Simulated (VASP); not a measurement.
MoSe2 bilayer: the band gap from VASP (plane waves, PAW) at several levels of theory. Gaps are without spin-orbit coupling. Each level names its cell: its own relaxed one, PBE's, or the starting one. A gap is the smallest over the k-mesh and a band path; hybrids may have named points in place of the path, and GW has the mesh alone.  The cell holds a wide vacuum, so values per volume refer to the whole cell.

| level | band gap (eV) |
|---|---|
| PBEsol (own cell) | 1.18 |
| HSE06 (PBE cell) | 1.89 |

The cell of the PBEsol (own cell) run:

```
MoSe2
1.0
    3.26713     0.00000     0.00000
   -1.63356     2.82942     0.00000
    0.00000     0.00000    22.01224
Mo Se
2 4
Direct
  0.66667   0.33333   0.14725
  0.33333   0.66667   0.85275
  0.33333   0.66667   0.22290
  0.66667   0.33333   0.77710
  0.66667   0.33333   0.92854
  0.33333   0.66667   0.07146
```

Only levels that ran to the end are used. Left out are those held back, those with too coarse a band path, GW runs whose mesh misses a band edge, hybrids' fits of cells that aren't cubic and levels without matching references; a question may draw on a part of the rest.

The cell is two MoSe2 layers with vacuum, built from a database entry that may be metastable or hypothetical. The two rows differ in cell as well as functional: neither PBE nor PBEsol includes long-range dispersion forces, and PBE leaves the layers further apart than PBEsol does. The gap is indirect in the PBEsol row (from Γ to a point between K and Γ) and direct at K in the HSE06 row, so the difference between the rows isn't the effect of the functional alone.
